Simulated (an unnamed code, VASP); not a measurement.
**Cross-check of Mo8C (C/Mo(110)) between VASP and the unnamed code**

One calculation is typed for both programs; each brings its own data sets. How far apart do they land? Of the first pair: The structure shown is the start of the unnamed-code relaxation below; VASP solves that cell, so the two are compared at the walk's first step.

Program: the unnamed code. Level of theory: plane waves, with VASP 6.6.1 beside it; PBE. Results are calculated unless marked as measured.

### Step 1. Set-up

The cell holds 18 atoms: 16 Mo and 2 C. Cell: a = 5.456 Å, b = 5.456 Å, c = 26.299 Å, α = 90.0°, β = 90.0°, γ = 70.5°. Vacuum lies along c.

### Step 2. The unnamed code: relaxation, PBE

The unnamed code runs on its default PAW (the set named soft_2) files.

The two programs are compared at the cell with which this relaxation starts, whose forces are those of its first step.

Input file input.yaml:

```yaml
crystal:
  lattice:
    - [4.4547727214, -3.15, 0.0]
    - [4.4547727214, 3.15, 0.0]
    - [0.0, 0.0, 26.2992768845]
  atoms:
    - { symbol: Mo, position: [0.0, 0.0, 0.3422147323] }
    - { symbol: Mo, position: [0.25, 0.25, 0.4269085576] }
    - { symbol: Mo, position: [0.0, 0.0, 0.5124477822] }
    - { symbol: Mo, position: [0.25, 0.25, 0.5940527538] }
    - { symbol: Mo, position: [0.0, 0.5, 0.3422147323] }
    - { symbol: Mo, position: [0.25, 0.75, 0.4269085576] }
    - { symbol: Mo, position: [0.0, 0.5, 0.5124477822] }
    - { symbol: Mo, position: [0.25, 0.75, 0.5940527538] }
    - { symbol: Mo, position: [0.5, 0.0, 0.3422147323] }
    - { symbol: Mo, position: [0.75, 0.25, 0.4269085576] }
    - { symbol: Mo, position: [0.5, 0.0, 0.5124477822] }
    - { symbol: Mo, position: [0.75, 0.25, 0.5940527538] }
    - { symbol: Mo, position: [0.5, 0.5, 0.3422147323] }
    - { symbol: Mo, position: [0.75, 0.75, 0.4269085576] }
    - { symbol: Mo, position: [0.5, 0.5, 0.5124477822] }
    - { symbol: Mo, position: [0.75, 0.75, 0.5940527538] }
    - { symbol: C, position: [0.0, 0.0, 0.6577852677] }
    - { symbol: C, position: [0.5, 0.5, 0.6577852677] }
kpoints:
  mp_grid: { grid: [6, 6, 1] }
hamiltonian:
  xc: pbe
scf:
  occupations: { method: fermi_dirac, width: 0.1 }
  convergence: { dr2_threshold: 1.0e-08 }
efield:
  axis: 3
  dipole_correction: true
  ramp_position: 0.97
  ramp_width: 0.06
relax:
  f_tol: 0.02
  max_steps: 60
  constraints: [{ sites: [0, 1, 4, 5, 8, 9, 12, 13] }]
output:
  bader: true
  dos: { projected: true, e_range: [-8, 4] }
  write_potential: true
  write_density: true
  volumetric_format: npy
```

Run with:

```sh
> dft run input.yaml --threads 4 --pin off --max-ram 6144MiB --backend cpu --events-out ev --progress --plain --runs-dir out
```

Numbers of over 12 decimals in the logs are rounded to 6 here.

The program printed:

```text
Engine: dft, aarch64-unknown-linux-gnu
Pseudopotentials: kind: paw
Pseudopotential: Mo, paw, valence charge 14, recommended cutoff 420 eV (normal), Mo.paw
Pseudopotential: C, paw, valence charge 4, recommended cutoff 420 eV (normal), C.paw
Functional definition: PBE
  parameter kappa = 0.804
  parameter beta = 0.066725
  exchange = pbe_x(kappa = kappa, mu = beta*pi^2/3)
  correlation = pbe_c(beta = beta)
Crystal: 18 atoms, lattice volume = 738.091 Å³
Basis set: ecut = 420 eV, 14447 PW (Γ), exchange–correlation on 80×80×360 points (8 copies of the dense FFT grid, shifted against one another)
Bands: 140, of which v1, the nominal top of the filled ones, is band 116 counted from 1 (115 counted from 0)
Symmetry: 8 space group operations
Space group: Pmm2 (ITA 25), of the structure as read, at distance tolerance 9.0e-5 Å
k-points: 13 of 36
Non-local potential: Mo, projectors of the file, l = 0: 3, l = 1: 2, l = 2: 2, l = 3: 1
Non-local potential: C, projectors of the file, l = 0: 2, l = 1: 2, l = 2: 1
PAW form: soft (Blöchl's): semilocal exchange-correlation on the pseudo side does not see the compensation charge
PAW one-centre angular grid: Mo, 590 points (default); XC on 64 Gauss nodes
PAW one-centre angular grid: C, 110 points (default); XC on 64 Gauss nodes
Initial density: superposition of atomic densities (neutral atoms: chi_scale 0, normalization atom), corrected by the library's trained network
Initial wavefunctions: pseudopotential atomic-orbital guess
Functional: x = pbe(κ = 0.804, μ = 0.219515), c = pbe(β = 0.066725)
SCF iter   1: F=—  HF=-79783.908598 eV  |F-HF|=—  |Δ(HF+E_count)|=         —  Δρ=5.86e-3  dr2=3.19e0  ethr=1.77e-3  p=-0.212 e·Å  D=-5.21e-2 V/Å  ΔV_dip=1.37 eV  dr2_dipole=1.72e0  V_vac-E_F(+/−)=6.29/4.92 eV  ⟨swp⟩=9.2  Hψ=8993  notcnv=0
efield: sawtooth ramp at fractional position 0.9700 (set: `efield.ramp_position`, or a place that a band, a saddle search or an elastic batch's reference lends), width 0.0600; the density the first Hamiltonian is built on has a dipole p = -0.212 e·Å; the dipole correction subtracts the counter field D = -5.21e-2 V/Å, which shifts the + side's vacuum level by +1.37 eV against the − side's; the planar-averaged density in the ramp window peaks in size at 1.7e-5 e/Å³
preconditioner: auto → LDOS  [metal: Δε(μ)=0.007 eV  Ē_g=4.094 eV  σ=0.100 eV  W_gap=0.02  n_scr=126 (ndim 8)  ℏωp=13.9 eV  f_vac=0.570  D(μ)=13.93/eV (n_scr^D=76)  β→1.0]
SCF iter   2: F=—  HF=-79783.867757 eV  |F-HF|=—  |Δ(HF+E_count)|=   4.08e-2  Δρ=2.63e-3  dr2=1.48e-1  ethr=1.37e-3  p=-0.262 e·Å  D=-6.43e-2 V/Å  ΔV_dip=1.69 eV  dr2_dipole=2.51e-3  V_vac-E_F(+/−)=6.35/4.66 eV  ⟨swp⟩=1.5  Hψ=2107  notcnv=0
SCF iter   3: F=—  HF=-79783.860004 eV  |F-HF|=—  |Δ(HF+E_count)|=   7.75e-3  Δρ=1.51e-3  dr2=4.08e-2  ethr=6.39e-5  p=-0.265 e·Å  D=-6.50e-2 V/Å  ΔV_dip=1.71 eV  dr2_dipole=1.46e-3  V_vac-E_F(+/−)=6.37/4.66 eV  ⟨swp⟩=2.1  Hψ=2480  notcnv=0
SCF iter   4: F=—  HF=-79783.856710 eV  |F-HF|=—  |Δ(HF+E_count)|=   3.29e-3  Δρ=3.70e-4  dr2=2.30e-3  ethr=1.76e-5  p=-0.268 e·Å  D=-6.56e-2 V/Å  ΔV_dip=1.73 eV  dr2_dipole=2.89e-4  V_vac-E_F(+/−)=6.37/4.65 eV  ⟨swp⟩=2.5  Hψ=2485  notcnv=0
SCF iter   5: F=—  HF=-79783.856491 eV  |F-HF|=—  |Δ(HF+E_count)|=   2.19e-4  Δρ=7.74e-5  dr2=9.19e-5  ethr=9.92e-7  p=-0.269 e·Å  D=-6.59e-2 V/Å  ΔV_dip=1.73 eV  dr2_dipole=1.83e-5  V_vac-E_F(+/−)=6.37/4.64 eV  ⟨swp⟩=3.0  Hψ=2849  notcnv=0
SCF iter   6: F=—  HF=-79783.856525 eV  |F-HF|=—  |Δ(HF+E_count)|=   3.40e-5  Δρ=2.67e-5  dr2=1.73e-5  ethr=3.96e-8  p=-0.270 e·Å  D=-6.61e-2 V/Å  ΔV_dip=1.74 eV  dr2_dipole=1.75e-6  V_vac-E_F(+/−)=6.37/4.63 eV  ⟨swp⟩=2.4  Hψ=2626  notcnv=0
SCF iter   7: F=—  HF=-79783.856749 eV  |F-HF|=—  |Δ(HF+E_count)|=   2.23e-4  Δρ=8.13e-6  dr2=1.87e-6  ethr=7.44e-9  p=-0.270 e·Å  D=-6.62e-2 V/Å  ΔV_dip=1.74 eV  dr2_dipole=1.85e-7  V_vac-E_F(+/−)=6.37/4.63 eV  ⟨swp⟩=2.2  Hψ=2533  notcnv=0
SCF iter   8: F=—  HF=-79783.856749 eV  |F-HF|=—  |Δ(HF+E_count)|=   3.60e-7  Δρ=3.66e-6  dr2=2.55e-7  ethr=8.05e-10  p=-0.270 e·Å  D=-6.63e-2 V/Å  ΔV_dip=1.74 eV  dr2_dipole=3.58e-10  V_vac-E_F(+/−)=6.37/4.63 eV  ⟨swp⟩=3.5  Hψ=3455  notcnv=0
SCF iter   9: F=—  HF=-79783.856749 eV  |F-HF|=—  |Δ(HF+E_count)|=   2.76e-8  Δρ=1.28e-6  dr2=2.29e-8  ethr=1.10e-10  p=-0.270 e·Å  D=-6.63e-2 V/Å  ΔV_dip=1.74 eV  dr2_dipole=1.42e-9  V_vac-E_F(+/−)=6.37/4.63 eV  ⟨swp⟩=3.1  Hψ=3423  notcnv=0
SCF iter  10: F=-79783.856749 eV  HF=-79783.856749 eV  |F-HF|=1.15e-8  |Δ(HF+E_count)|=   5.07e-8  Δρ=4.87e-7  dr2=3.76e-9  ethr=4.31e-12  p=-0.270 e·Å  D=-6.63e-2 V/Å  ΔV_dip=1.74 eV  dr2_dipole=1.32e-10  V_vac-E_F(+/−)=6.37/4.63 eV  ⟨swp⟩=11.3  Hψ=13466  notcnv=0
SCF 1 converged in 10 iterations: F = -79783.856749 eV  dr2 = 3.76e-9
  greatest PAW one-centre occupation: 0.998 electrons in one spin orbital (limit 2), on the Mo atom at site 8 (counted from 0), in its partial waves of l = 0
[...]
E_vefield    = -5.811334  (∫n·V_field dr)
  E_ewald      = 138598.276251
  E_smearing   = -0.439842  (= −TS)
  E_closure    = -0.000000  (closes the sum)
  Σ components = -79787.038937   (vs F -79787.038937, Δ=0.00e0)
--- Forces (eV/Å), atoms counted from 1 ---
  atom   1  Mo    -0.00000000     0.00000000     0.40245844
  atom   2  Mo     0.00000000    -0.00000000    -0.78040692
  atom   3  Mo     0.00000000     0.00000000     0.00240864
  atom   4  Mo     0.00000000     0.00000000     0.00659221
  atom   5  Mo     0.00000000     0.00000000     0.74218222
  atom   6  Mo     0.00000000    -0.00000000    -0.36450085
  atom   7  Mo     0.00000000    -0.00000000    -0.00065604
  atom   8  Mo     0.00000000    -0.00000000    -0.00936592
  atom   9  Mo     0.00000000     0.00000000     0.74218222
  atom  10  Mo     0.00000000    -0.00000000    -0.36450085
  atom  11  Mo    -0.00000000    -0.00000000    -0.00065604
  atom  12  Mo     0.00000000    -0.00000000    -0.00936592
  atom  13  Mo    -0.00000000     0.00000000     0.40245844
  atom  14  Mo     0.00000000    -0.00000000    -0.78040692
  atom  15  Mo     0.00000000     0.00000000     0.00240864
  atom  16  Mo     0.00000000     0.00000000     0.00659221
  atom  17  C      0.00000000     0.00000000     0.00128489
  atom  18  C      0.00000000     0.00000000     0.00128489
  max |Σ_I F_I| component: 6.64e-6 eV/Å
--- Band table (eV; the first three rows and the last of 13) ---
  k-point 0: bands = [... 112 lower, 4.4362, 4.5849, 4.6336, 4.7562, 5.0821, 5.1661, 5.2062, 5.3688, ... 20 higher]
  k-point 1: bands = [... 112 lower, 4.2887, 4.3185, 4.4218, 4.4691, 4.7881, 4.9530, 5.0244, 5.1008, ... 20 higher]
  k-point 2: bands = [... 112 lower, 3.7049, 3.7972, 3.8268, 4.1776, 4.2836, 4.4633, 4.5217, 4.7095, ... 20 higher]
  k-point 12: bands = [... 112 lower, 3.3786, 3.4495, 3.4815, 3.5040, 3.5507, 3.6076, 3.6267, 3.9357, ... 20 higher]
--- Relaxed structure (7 steps of the walk, 7 accepted, 0 SCFs on fresh bases) ---
  F+E_penalty+E_count = -79787.03893657 eV   max|allowed force component| = 9.366e-3 eV/Å
  atoms:
    - { symbol: Mo, position: [0.0, 0.0, 0.3422147323] }
    - { symbol: Mo, position: [0.25, 0.25, 0.4269085576] }
    - { symbol: Mo, position: [7.809384333211376e-19, -7.809384333211376e-19, 0.509078] }
    - { symbol: Mo, position: [0.25, 0.25, 0.600733] }
    - { symbol: Mo, position: [2.7755575615628914e-17, 0.5, 0.3422147323] }
    - { symbol: Mo, position: [0.250000, 0.75, 0.4269085576] }
    - { symbol: Mo, position: [2.7755575615628914e-17, 0.5, 0.514835] }
    - { symbol: Mo, position: [0.250000, 0.75, 0.594553] }
    - { symbol: Mo, position: [0.5, 2.7755575615628914e-17, 0.3422147323] }
    - { symbol: Mo, position: [0.75, 0.250000, 0.4269085576] }
    - { symbol: Mo, position: [0.5, 2.7755575615628914e-17, 0.514835] }
    - { symbol: Mo, position: [0.75, 0.250000, 0.594553] }
    - { symbol: Mo, position: [0.5, 0.5, 0.3422147323] }
    - { symbol: Mo, position: [0.75, 0.75, 0.4269085576] }
    - { symbol: Mo, position: [0.5, 0.5, 0.509078] }
    - { symbol: Mo, position: [0.75, 0.75, 0.600733] }
    - { symbol: C, position: [4.474948131280655e-18, -4.474948131280655e-18, 0.638474] }
    - { symbol: C, position: [0.5, 0.5, 0.638474] }
--- Bader charges: 18 sites ---
  site symbol  charge [e]  shift [e]
     0     Mo     -0.0664     0.0000
     1     Mo      0.0624     0.0000
     2     Mo     -0.0199     0.0000
     3     Mo      0.3949     0.0002
     4     Mo     -0.0553     0.0000
     5     Mo      0.0605     0.0000
     6     Mo      0.0665     0.0000
     7     Mo      0.6228     0.0019
     8     Mo     -0.0553     0.0000
     9     Mo      0.0605     0.0000
    10     Mo      0.0665     0.0000
    11     Mo      0.6228     0.0019
    12     Mo     -0.0664     0.0000
    13     Mo      0.0623     0.0000
    14     Mo     -0.0199     0.0000
    15     Mo      0.3949     0.0002
    16      C     -1.0654     0.0017
    17      C     -1.0654     0.0017
  estimated error of the sums over rays = 8.6e-4 e
```

Wall time 5.7 min (4 threads of Arm Neoverse V1, shared host); peak memory 2.9 GiB.

Reading the cycles: dr2 is the Hartree energy of the density residual (eV), the measure of convergence; HF is the Harris–Foulkes estimate of the energy, which meets the free energy F at convergence.

(Part 1 of 3 ends here.)

[Lines on the potential files, build, host, timing and source positions are cut from VASP's logs without a mark.]

[Logs are printed without paths, hosts, clocks, repeated set-up lines and the standing remarks that a program may print on its own settings, such as how far it seeks lower states.]

[Hosts, paths, dates, database ids (printed as entryN), source tags and the programs' standing remarks are cut or masked in the printed files.]

[VASP runs that did not converge can be left out without a line of their own.]
